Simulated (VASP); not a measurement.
Here is the system:

```
Pt16HO
1.0
    5.60979     0.00000     0.00000
    0.00000     5.60979     0.00000
    0.00000     0.00000    20.11695
Pt O H
16 1 1
Direct
  0.25082   0.25082   0.35557
  0.74918   0.25082   0.35557
  0.25082   0.74918   0.35557
  0.74918   0.74918   0.35557
  0.00000   0.00000   0.45022
  0.50000   0.00000   0.45141
  0.00000   0.50000   0.45141
  0.50000   0.50000   0.45264
  0.24711   0.24711   0.54860
  0.75289   0.24711   0.54860
  0.24711   0.75289   0.54860
  0.75289   0.75289   0.54860
  0.00000   0.00000   0.65180
  0.50000   0.00000   0.64264
  0.00000   0.50000   0.64264
  0.50000   0.50000   0.64362
  0.00000   0.00000   0.74861
  0.00000   0.00000   0.79658
```

All values below come from PBE GGA, VASP's PBE PAW potentials (set 64) (plane waves; VASP). Run with PREC = Normal, 400 eV cut-off, 5×5×1 Γ-centred mesh, first-order Methfessel-Paxton smearing of 0.10 eV, potentials Pt O H.

Unless said otherwise, spin-orbit coupling is left out, though it shifts the bands of the heavy elements here.

What does the run give for the energy per atom (σ→0), band gap (on the k-mesh) with the smallest direct gap where there is one?

- band gap (on the k-mesh) = none (metal, semimetal or under 0.01 eV)
- energy per atom (σ→0) = -5.537 eV/atom

Total energies compare only between runs with the same potentials, cut-off and functional.

The cell is a thin slab with vacuum, built from Pt (fcc): (100) face, OH adsorbed.
